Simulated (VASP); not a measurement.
# ThSb in VASP: notebook, part 2 of 2

VASP 6.6.1. Earlier steps stand in the parts before.

**5. Single point, r2SCAN (volume scaled by 0.980)**

The input, POSCAR:

```
ThSb
1.0
    0.0000000000      3.5122080808      3.5122080808
    3.5122080808      0.0000000000      3.5122080808
    3.5122080808      3.5122080808      0.0000000000
Th Sb
1 1
Direct
    0.0000000000      0.0000000000      0.0000000000
    0.2500000000      0.2500000000      0.2500000000
```

The input, INCAR.step1:

```
SYSTEM = ThSb
PREC = Accurate ; ENCUT = 520
ISMEAR = 0 ; SIGMA = 0.05
LREAL = .FALSE. ; LASPH = .TRUE.
NELM = 100 ; NBANDS = 16
GGA = PE ; ALGO = Normal
EDIFF = 1E-4 ; LWAVE = .TRUE.
LCHARG = .FALSE.
```

The input, INCAR.step2:

```
SYSTEM = ThSb
PREC = Accurate ; ENCUT = 520
EDIFF = 1E-6 ; ISMEAR = 0
SIGMA = 0.05 ; LREAL = .FALSE.
LASPH = .TRUE. ; NELM = 100
ALGO = Normal ; ISIF = 2
LWAVE = .FALSE. ; LCHARG = .TRUE.
METAGGA = R2SCAN ; LMIXTAU = .TRUE.
LELF = .TRUE. ; LVHAR = .TRUE.
NBANDS = 16 ; ISTART = 1
```

The input, KPOINTS:

```
Automatic mesh
0
G
  8 8 8
  0 0 0
```

Potentials or basis: VASP PAW PBE potentials, release 64 (Th, Sb).

Launch:

```sh
$ cat potpaw_PBE.64/Th/POTCAR potpaw_PBE.64/Sb/POTCAR > POTCAR
$ cp INCAR.step1 INCAR
$ mpirun -np 1 vasp_std > vasp.out
$ cp INCAR.step2 INCAR
$ mpirun -np 1 vasp_std > vasp.out
```

OUTCAR:

```text
SYSTEM = ThSb
   PREC = Accurate
   ENCUT = 520
   EDIFF = 1E-6
   ISMEAR = 0
   LREAL = .FALSE.
   LASPH = .TRUE.
   NELM = 100
   ISIF = 2
   METAGGA = R2SCAN
   ISTART = 1

 ion  position               nearest neighbor table
   1  0.000  0.000  0.000-   2 3.04   2 3.04   2 3.04   2 3.04
   2  0.250  0.250  0.250-   1 3.04   1 3.04   1 3.04   1 3.04

  LATTYP: Found a face centered cubic cell.
 ALAT       =     7.0244161616

  Lattice vectors:

 A1 = (   0.0000000000,   3.5122080808,   3.5122080808)
 A2 = (   3.5122080808,   0.0000000000,   3.5122080808)
 A3 = (   3.5122080808,   3.5122080808,   0.0000000000)

Analysis of symmetry for initial positions (statically):
=====================================================================
 Subroutine PRICEL returns:
 Original cell was already a primitive cell.

 Routine SETGRP: Setting up the symmetry group for a
 face centered cubic supercell.

 Subroutine GETGRP returns: Found 24 space group operations
 (whereof 24 operations were pure point group operations)
 out of a pool of 48 trial point group operations.

The static configuration has the point symmetry T_d .

Analysis of symmetry for dynamics (positions and initial velocities):
=====================================================================
 Subroutine PRICEL returns:
 Original cell was already a primitive cell.

 Routine SETGRP: Setting up the symmetry group for a
 face centered cubic supercell.

 Subroutine GETGRP returns: Found 24 space group operations
 (whereof 24 operations were pure point group operations)
 out of a pool of 48 trial point group operations.

The dynamic configuration has the point symmetry T_d .

 Subroutine INISYM returns: Found 24 space group operations
 (whereof 24 operations are pure point group operations),
 and found     1 'primitive' translations

----------------------------------------------------------------------------------------
[... 112 lines left out ...]
     AMIX     =   0.40;   BMIX     =  1.00
     AMIX_MAG =   1.60;   BMIX_MAG =  1.00
  volume/ion in A,a.u.               =      43.33       292.37
  Fermi-wavevector in a.u.,A,eV,Ry     =   0.951264  1.797628 12.311946  0.904903
  Thomas-Fermi vector in A             =   2.079717
   LORBIT       =      0    0 simple, 1 ext, 2 COOP (PROOUT), +10 PAW based schemes
   METAGGA = R2SCAN    functional components
   LHFCALC =     F    Hartree Fock is set to
   AEXX    =    0.0000 exact exchange contribution
   IVDW    =     0    specifies the selected vdW correction
   LEPSILON=     F    determine dielectric tensor
   LRPA    =     F    only Hartree local field effects (RPA)
 non-spin polarized calculation
 Gauss-broadening in eV      SIGMA  =   0.05
  energy-cutoff  :      520.00
  volume of cell :       86.65
 maximum number of plane-waves:      2357
 NGX is ok and might be reduce to    40
   NGX = 19   NGY = 19   NGZ = 19

 number of electron      17.0000000 magnetization

 Free energy of the ion-electron system (eV)
  ---------------------------------------------------
  ext. energy  EPLUGINS =         0.00000000
  ---------------------------------------------------
  free energy    TOTEN  =       -99.66886592 eV

  energy without entropy =      -99.66777050  energy(sigma->0) =      -99.66831821

 E-fermi :   4.8574     XC(G=0):  -9.0632

 val. band max:        4.8330645691   @ k =  -0.3750   0.2500   0.1250
 cond. band min:       4.9805377110   @ k =   0.1250   0.0000   0.0000
 fundamental gap:      0.1474731419
 Fermi energy:         4.8574477161

 k-point     1 :       0.0000    0.0000    0.0000
  band No.  band energies     occupation
      1     -37.2841      2.00000
      2     -14.6200      2.00000
      3     -14.6200      2.00000
      4     -14.6200      2.00000
      5      -5.4310      2.00000
      6       1.7396      2.00000
[... 433 lines left out ...]
      3     -14.6919      2.00000
      4     -14.6623      2.00000
      5      -4.5533      2.00000
      6       1.5744      2.00000
[... 8 lines left out ...]
     15       6.3328      0.00000
     16       6.4726      0.00000

 [... further k-points ...]

------------------------ aborting loop because EDIFF is reached ----------------------------------------

  FORCE on cell =-STRESS in cart. coord.  units (eV):
  Direction    XX          YY          ZZ          XY          YZ          ZX
  --------------------------------------------------------------------------------------
  -------------------------------------------------------------------------------------
  Total        0.6230208      0.6230208      0.6230208      0.0000000      0.0000000      0.0000000
  in kB       11.5197333     11.5197333     11.5197333      0.0000000      0.0000000      0.0000000
  external PRESSURE =      11.5197333 kB  Pullay stress =       0.0000000 kB

 VOLUME and BASIS-vectors are now :
 -----------------------------------------------------------------------------
  energy-cutoff  :      520.00
  volume of cell :       86.65
      direct lattice vectors                 reciprocal lattice vectors
     0.000000000  3.512208081  3.512208081    -0.142360586  0.142360586  0.142360586
     3.512208081  0.000000000  3.512208081     0.142360586 -0.142360586  0.142360586
     3.512208081  3.512208081  0.000000000     0.142360586  0.142360586 -0.142360586

 POSITION                                       TOTAL-FORCE (eV/Angst)
 -----------------------------------------------------------------------------------
      0.00000      0.00000      0.00000        -0.000000      0.000000      0.000000
      1.75610      1.75610      1.75610         0.000000     -0.000000     -0.000000
 -----------------------------------------------------------------------------------
    total drift:                               -0.000000     -0.000000     -0.000000

  FREE ENERGIE OF THE ION-ELECTRON SYSTEM (eV)
  ---------------------------------------------------
  free  energy   TOTEN  =       -99.6688659197 eV

  energy  without entropy=      -99.6677705021  energy(sigma->0) =      -99.66831821
```

OSZICAR.step1:

```text
N       E                     dE             d eps       ncg     rms          rms(c)
DAV:   1     0.130466321526E+03    0.13047E+03   -0.61032E+03   928   0.873E+02
DAV:   2    -0.852148078804E-01   -0.13055E+03   -0.12544E+03  1176   0.187E+02
DAV:   3    -0.124403657067E+02   -0.12355E+02   -0.12148E+02  1368   0.670E+01
DAV:   4    -0.130605713490E+02   -0.62021E+00   -0.61930E+00  1568   0.142E+01
DAV:   5    -0.130672998508E+02   -0.67285E-02   -0.67275E-02  1352   0.130E+00    0.254E+01
DAV:   6    -0.117859236828E+02    0.12814E+01   -0.35871E+00  1360   0.835E+00    0.187E+01
DAV:   7    -0.117937175323E+02   -0.77938E-02   -0.30338E+00  1544   0.808E+00    0.620E+00
DAV:   8    -0.117891316776E+02    0.45859E-02   -0.24839E+00  1504   0.770E+00    0.144E+00
DAV:   9    -0.116985361701E+02    0.90596E-01   -0.47705E-01  1392   0.348E+00    0.137E-01
DAV:  10    -0.116994264424E+02   -0.89027E-03   -0.11337E-02  1392   0.629E-01    0.357E-01
DAV:  11    -0.116995540565E+02   -0.12761E-03   -0.73079E-04  1336   0.131E-01    0.193E-01
DAV:  12    -0.116994715713E+02    0.82485E-04   -0.16591E-04  1040   0.830E-02
   1 F= -.11699472E+02 E0= -.11698511E+02  d E =-.192121E-02
```

Run time: 5.1 min. Hardware: 1 thread of AMD EPYC 7R43 (Zen 3), shared host; peak memory 0.25 GiB.

What came out:

| Item | Value |
| --- | --- |
| Free energy | -99.6689 eV |
| Pressure | 1.2 GPa |

Levels at points of the mesh, in eV from the Fermi level:
| k point | band 6 | band 7 | band 8 | band 9 | band 10 | band 11 | band 12 | band 13 |
| --- | --- | --- | --- | --- | --- | --- | --- | --- |
| (0.00, 0.00, 0.00) | -3.12 | -3.12 | -3.12 | -0.14 | 1.10 | 1.10 | 1.13 | 1.13 |
| (0.50, 0.00, 0.00) | -3.27 | -2.69 | -2.69 | 0.56 | 0.80 | 0.85 | 0.85 | 1.29 |
| (0.50, 0.50, 0.00) | -4.03 | -1.83 | -1.83 | -0.37 | 0.68 | 1.02 | 1.10 | 1.10 |

Caveat: the PAW data sets were made with another functional, which shifts forces and pressure a little; spin-orbit coupling is left out, which moves the levels of the heavy elements.

**6. Overview**

```tsv
level	cell	k mesh	gap on the mesh (eV)	pressure (GPa)
PBE	a = 5.082 Å, angles 60.0°, 2 atoms	6 × 6 × 6	none	-1.9
r2SCAN	a = 5.001 Å, angles 60.0°, 2 atoms	8 × 8 × 8	none	0.1
r2SCAN	a = 4.967 Å, angles 60.0°, 2 atoms	8 × 8 × 8	none	1.2
```

Alike in all rows: task single point; potentials or basis VASP PAW PBE potentials, release 64 (Th, Sb); no spin polarisation; cutoff (eV) 520; smearing gaussian 0.05 eV.

Caveats: spin-orbit coupling is left out, which moves the levels of the heavy elements; the PAW data sets were made with another functional, which shifts forces and pressure a little (some runs).

Total energies depend on the potentials used, so only differences within one code and one set of settings carry meaning.
